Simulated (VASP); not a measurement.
**WSSe monolayer: G0W0 gap of a sheet against vacuum**

How does the G0W0 gap of a single sheet of WSSe monolayer depend on the vacuum between its repeats?

Program: VASP 6.6.1. Level of theory: PBE, no spin polarisation; plane waves and PAW (W, S, Se), in the first sound run; inputs show where later runs differ. Results are calculated unless marked as measured.

### 1. The starting structure

The cell holds 3 atoms: 1 W, 1 S and 1 Se. Its edges and angles: a = 3.252 Å, b = 3.252 Å, c = 11.000 Å, α = 90.0°, β = 90.0°, γ = 120.0°. Vacuum lies along c.

### 2. Relaxation

The atoms are relaxed first inside the given cell, which is kept (ISIF = 2), since band edges depend on the positions.

File INCAR:

```
SYSTEM = WSeS
PREC = Accurate
ENCUT = 400
EDIFF = 1E-06
NELM = 100
ISMEAR = 0
SIGMA = 0.05
LREAL = .FALSE.
ALGO = Normal
GGA = PE
NBANDS = 15
LASPH = .TRUE.
LWAVE = .FALSE.
LCHARG = .FALSE.
KPAR = 4
IBRION = 2
NSW = 60
ISIF = 2
EDIFFG = -0.01
```

File POSCAR:

```
WSeS
1.0
    3.2525000000      0.0000000000      0.0000000000
   -1.6262500000      2.8167476258      0.0000000000
    0.0000000000      0.0000000000     11.0000000000
W S Se
1 1 1
Direct
    0.3333333333      0.6666666667      0.5000000000
    0.6666666667      0.3333333333      0.6472727273
    0.6666666667      0.3333333333      0.3527272727
```

File KPOINTS:

```
Automatic mesh
0
Gamma
7 7 1
0 0 0
```

PAW data sets: W, S and Se (PBE family, release 64).

The run is started by

```bash
mpirun -np 8 vasp_std
```

The log of the run:

```text
[banner, memory and clock lines left out]
running    8 mpi-ranks, on    1 nodes
 distrk:  each k-point on    2 cores,    4 groups
 distr:  one band on    1 cores,    2 groups

 POSCAR found type information on POSCAR W S Se
 POSCAR found :  3 types and       3 ions
|                                                                             |
|           W    W    AA    RRRRR   N    N  II  N    N   GGGG   !!!           |
|           W    W   A  A   R    R  NN   N  II  NN   N  G    G  !!!           |
|           W    W  A    A  R    R  N N  N  II  N N  N  G       !!!           |
|           W WW W  AAAAAA  RRRRR   N  N N  II  N  N N  G  GGG   !            |
|           WW  WW  A    A  R   R   N   NN  II  N   NN  G    G                |
|           W    W  A    A  R    R  N    N  II  N    N   GGGG   !!!           |
|                                                                             |
|     For optimal performance we recommend to set                             |
|       NCORE = 2 up to number-of-cores-per-socket                            |
|     NCORE specifies how many cores store one orbital (NPAR=cpu/NCORE).      |
|     This setting can greatly improve the performance of VASP for DFT.       |
|     The default, NCORE=1 might be grossly inefficient on modern             |
|     multi-core architectures or massively parallel machines. Do your        |
|     Unfortunately you need to use the default for GW and RPA                |
|     calculations (for HF NCORE is supported but not extensively tested      |
|     yet).                                                                   |
|                                                                             |

 LDA part: xc-table for (Slater+PW92), standard interpolation
|                                                                             |
|           W    W    AA    RRRRR   N    N  II  N    N   GGGG   !!!           |
|           W    W   A  A   R    R  NN   N  II  NN   N  G    G  !!!           |
|           W    W  A    A  R    R  N N  N  II  N N  N  G       !!!           |
|           W WW W  AAAAAA  RRRRR   N  N N  II  N  N N  G  GGG   !            |
|           WW  WW  A    A  R   R   N   NN  II  N   NN  G    G                |
|           W    W  A    A  R    R  N    N  II  N    N   GGGG   !!!           |
|                                                                             |
|     The number of bands has been changed from the values supplied in        |
|     The orbitals not found in the WAVECAR file will be initialized with     |
|     random numbers, which is usually adequate. For correlated               |
|     calculations, however, you should redo the groundstate calculation.     |
|     I found NBANDS = 15. Now, NBANDS = 16.                                  |
|                                                                             |

 POSCAR, INCAR and KPOINTS ok, starting setup
 FFT: planning ... GRIDC
 FFT: planning ... GRID_SOFT
 FFT: planning ... GRID
 WAVECAR not read
 entering main loop
       N       E                     dE             d eps       ncg     rms          rms(c)
DAV:   1     0.846517942217E+02    0.84652E+02   -0.63512E+03   256   0.752E+02
DAV:   2    -0.168467727209E+02   -0.10150E+03   -0.94993E+02   368   0.176E+02
DAV:   3    -0.237179611420E+02   -0.68712E+01   -0.68283E+01   328   0.506E+01
DAV:   4    -0.238270639449E+02   -0.10910E+00   -0.10906E+00   328   0.692E+00
DAV:   5    -0.238299901916E+02   -0.29262E-02   -0.29261E-02   336   0.110E+00    0.242E+01
DAV:   6    -0.227779880192E+02    0.10520E+01   -0.28149E+00   384   0.120E+01    0.991E+00
DAV:   7    -0.226318966312E+02    0.14609E+00   -0.98205E-01   312   0.757E+00    0.595E+00
DAV:   8    -0.225548041196E+02    0.77093E-01   -0.15700E-01   352   0.315E+00    0.452E-01
DAV:   9    -0.225534107665E+02    0.13934E-02   -0.19834E-02   304   0.930E-01    0.339E-01
DAV:  10    -0.225517931884E+02    0.16176E-02   -0.38158E-03   352   0.371E-01    0.149E-01
DAV:  11    -0.225518082311E+02   -0.15043E-04   -0.30124E-04   272   0.128E-01    0.962E-02
DAV:  12    -0.225517423654E+02    0.65866E-04   -0.35954E-04   304   0.950E-02    0.334E-02
DAV:  13    -0.225518823716E+02   -0.14001E-03   -0.14027E-04   288   0.646E-02    0.445E-02
DAV:  14    -0.225520379447E+02   -0.15557E-03   -0.55956E-05   288   0.474E-02    0.134E-02
DAV:  15    -0.225520550349E+02   -0.17090E-04   -0.16269E-05   272   0.272E-02    0.969E-03
DAV:  16    -0.225520560633E+02   -0.10283E-05   -0.11883E-06   296   0.724E-03    0.331E-03
DAV:  17    -0.225520573901E+02   -0.13269E-05   -0.91861E-07   216   0.602E-03    0.265E-03
DAV:  18    -0.225520573959E+02   -0.58067E-08   -0.13907E-07   248   0.330E-03
   1 F= -.22552057E+02 E0= -.22552057E+02  d E =-.225521E+02
 curvature:   0.00 expect dE= 0.000E+00 dE for cont linesearch  0.000E+00
 trial: gam= 0.00000 g(F)=  0.519E+00 g(S)=  0.000E+00 ort = 0.000E+00 (trialstep = 0.100E+01)
 search vector abs. value=  0.519E+00
 bond charge predicted
       N       E                     dE             d eps       ncg     rms          rms(c)
DAV:   1    -0.224374501147E+02    0.11461E+00   -0.52055E+01   256   0.375E+01    0.333E+00
DAV:   2    -0.225263422522E+02   -0.88892E-01   -0.11063E+00   352   0.674E+00    0.925E-01
DAV:   3    -0.225173078695E+02    0.90344E-02   -0.22131E-02   296   0.947E-01    0.607E-01
DAV:   4    -0.225127576285E+02    0.45502E-02   -0.86986E-03   320   0.528E-01    0.219E-01
DAV:   5    -0.225125016175E+02    0.25601E-03   -0.96773E-04   304   0.193E-01    0.148E-01
DAV:   6    -0.225124677843E+02    0.33833E-04   -0.92673E-05   336   0.755E-02    0.109E-01
DAV:   7    -0.225124545842E+02    0.13200E-04   -0.65339E-05   272   0.474E-02    0.283E-02
DAV:   8    -0.225124545494E+02    0.34785E-07   -0.69751E-06   296   0.179E-02
   2 F= -.22512455E+02 E0= -.22512455E+02  d E =0.396028E-01
[...]
3 F= -.22670016E+02 E0= -.22670016E+02  d E =-.117959E+00
[...]
4 F= -.22669974E+02 E0= -.22669974E+02  d E =-.117917E+00
[...]
5 F= -.22670008E+02 E0= -.22670008E+02  d E =-.335538E-04
[...]
6 F= -.22670032E+02 E0= -.22670032E+02  d E =-.577220E-04
 curvature:  -0.27 expect dE=-0.423E-05 dE for cont linesearch -0.851E-08
 trial: gam= 0.08880 g(F)=  0.157E-04 g(S)=  0.000E+00 ort =-0.254E-05 (trialstep = 0.823E+00)
 search vector abs. value=  0.168E-04
 bond charge predicted
       N       E                     dE             d eps       ncg     rms          rms(c)
DAV:   1    -0.226700367849E+02   -0.42729E-05   -0.52597E-04   256   0.122E-01    0.154E-02
DAV:   2    -0.226700390052E+02   -0.22202E-05   -0.25322E-05   344   0.363E-02    0.152E-02
DAV:   3    -0.226700391134E+02   -0.10818E-06   -0.34689E-07   184   0.444E-03
   7 F= -.22670039E+02 E0= -.22670039E+02  d E =-.714339E-05
 trial-energy change:   -0.000007  1 .order   -0.000007   -0.000013   -0.000002
 step:   0.9348(harm=  0.9348)  dis= 0.00053  next Energy=   -22.670039 (dE=-0.722E-05)
 reached required accuracy - stopping structural energy minimisation
```

Elapsed: 21 s, on 8 MPI ranks of AMD EPYC 7R43, shared host; peak memory 1.3 GiB.

Lines that name or quote the potential files are left out of all logs, and their timing lines are given in words.

Parts of OUTCAR (step 2):

```text
ion  position               nearest neighbor table
   1  0.333  0.667  0.500-   2 2.48   3 2.48   2 2.48   3 2.48   2 2.48   3 2.48
   2  0.667  0.333  0.647-   1 2.48   1 2.48   1 2.48
   3  0.667  0.333  0.353-   1 2.48   1 2.48   1 2.48

  LATTYP: Found a hexagonal cell.
 ALAT       =     3.2525000000
 C/A-ratio  =     3.3820138355

 Subroutine GETGRP returns: Found  6 space group operations
 (whereof  6 operations were pure point group operations)

The static configuration has the point symmetry C_3v.

 Found      8 irreducible k-points:

   k-points           NKPTS =      8   k-points in BZ     NKDIM =      8   number of bands    NBANDS=     16

   dimension x,y,z NGX =    24 NGY =   24 NGZ =   72
   dimension x,y,z NGXF=    48 NGYF=   48 NGZF=  144

   ENCUT  =  400.0 eV  29.40 Ry    5.42 a.u.   5.30  5.30 17.94*2*pi/ulx,y,z

   NELECT =      18.0000    total number of electrons

 k-points in reciprocal lattice and weights: Automatic mesh
   0.00000000  0.00000000  0.00000000       0.020
   0.14285714  0.00000000  0.00000000       0.122
   0.28571429  0.00000000  0.00000000       0.122
   0.42857143  0.00000000  0.00000000       0.122
   0.14285714  0.14285714  0.00000000       0.122
   0.28571429  0.14285714  0.00000000       0.245
   0.42857143  0.14285714  0.00000000       0.122
   0.28571429  0.28571429  0.00000000       0.122

 average (electrostatic) potential at core
       1 -45.0820       2 -90.7687       3 -57.5563

 E-fermi :   0.8786

 k-point     1 :       0.0000    0.0000    0.0000
  band No.  band energies     occupation
    ...
      5      -2.0326      2.00000
      6      -1.5077      2.00000
      7      -0.6134      2.00000
      8      -0.6134      2.00000
      9       0.5906      2.00000
     10       3.5677      0.00000
     11       3.5677      0.00000
     12       3.8206      0.00000
     13       3.8206      0.00000
     14       4.9962      0.00000
    ...

 k-point     2 :       0.1429    0.0000    0.0000
  band No.  band energies     occupation
    ...
      5      -2.0453      2.00000
      6      -1.8401      2.00000
      7      -0.9608      2.00000
      8      -0.6722      2.00000
      9       0.4064      2.00000
     10       2.9787      0.00000
     11       3.3883      0.00000
     12       3.4686      0.00000
     13       4.0997      0.00000
     14       5.6164      0.00000
    ...

 k-point     3 :       0.2857    0.0000    0.0000
  band No.  band energies     occupation
    ...
      5      -3.2722      2.00000
      6      -2.0611      2.00000
      7      -1.1382      2.00000
      8      -0.8263      2.00000
      9      -0.3127      2.00000
     10       2.7919      0.00000
     11       3.0927      0.00000
     12       3.9182      0.00000
     13       4.8260      0.00000
     14       6.5443      0.00000
    ...

  Total       -0.1519180     -0.1519180     -0.0190265      0.0000000      0.0000000      0.0000000
  in kB       -2.4152488     -2.4152488     -0.3024906      0.0000000      0.0000000      0.0000000
  external PRESSURE =      -1.7109961 kB  Pullay stress =       0.0000000 kB

  energy-cutoff  :      400.00
  volume of cell :      100.78
      direct lattice vectors                 reciprocal lattice vectors
     3.252500000  0.000000000  0.000000000     0.307455803  0.177509691  0.000000000
    -1.626250000  2.816747626  0.000000000     0.000000000  0.355019382  0.000000000
     0.000000000  0.000000000 11.000000000     0.000000000  0.000000000  0.090909091

 POSITION                                       TOTAL-FORCE (eV/Angst)
 -----------------------------------------------------------------------------------
     -0.00000      1.87783      5.55911         0.000000      0.000000      0.000988
      1.62625      0.93892      7.09235        -0.000000      0.000000     -0.001818
      1.62625      0.93892      3.84854         0.000000      0.000000      0.000830
 -----------------------------------------------------------------------------------
    total drift:                               -0.000000     -0.000000      0.001251

  FREE ENERGIE OF THE ION-ELECTRON SYSTEM (eV)
  ---------------------------------------------------
  free  energy   TOTEN  =       -22.6700391134 eV

  energy  without entropy=      -22.6700391134  energy(sigma->0) =      -22.67003911

 reached required accuracy - stopping structural energy minimisation

[... 3 further parts left out ...]
```

The data set W keeps the semicore shell frozen, which is cheaper and a little less accurate. The run keeps the 6 symmetry operations of its start, so it cannot find a distortion of lower symmetry.

The steps of the relaxation:

| step | energy less that of the first step (eV) | largest force (eV/Å) |
| --- | --- | --- |
| 1 | 0.0000 | 2.6727 |
| 2 | 0.0396 | 2.9727 |
| 3 | -0.1180 | 0.0212 |
| 4 | -0.1179 | 0.0481 |
| 5 | -0.1180 | 0.0415 |
| 6 | -0.1180 | 0.0147 |
| 7 | -0.1180 | 0.0018 |

The atoms that moved most (Å):

| atom | dx | dy | dz | length |
| --- | --- | --- | --- | --- |
| W1 | 0.000 | 0.000 | 0.059 | 0.059 |
| Se3 | 0.000 | 0.000 | -0.031 | 0.031 |
| S2 | 0.000 | 0.000 | -0.028 | 0.028 |

The relaxed structure:

```xyz
3
Lattice="3.2525 0.0000 0.0000 -1.6262 2.8167 0.0000 0.0000 0.0000 11.0000" Properties=species:S:1:pos:R:3
W     0.0000    1.8778    5.5591
S     1.6263    0.9389    7.0923
Se    1.6263    0.9389    3.8485
```

Numbers from this step:

* free energy (TOTEN): -22.67 eV
* Fermi energy: 0.8786 eV

At PBE, with these data sets, the largest force is down to 0.0018 eV/Å.

(Continued in part 2 of 5.)

[Lines on the potential files, build, host, timing and source positions are cut from VASP's logs without a mark.]

[Logs are printed without paths, hosts, clocks, repeated set-up lines and the standing remarks that a program may print on its own settings, such as how far it seeks lower states.]

[Hosts, paths, dates, database ids (printed as entryN), source tags and the programs' standing remarks are cut or masked in the printed files.]

[Pressures printed for these runs are not shown converged in the cutoff: they can be off by several GPa and have the wrong sign.]

[In band tables of VASP the shares of atoms and orbitals are scaled to a sum of 1 inside the atoms' spheres.]
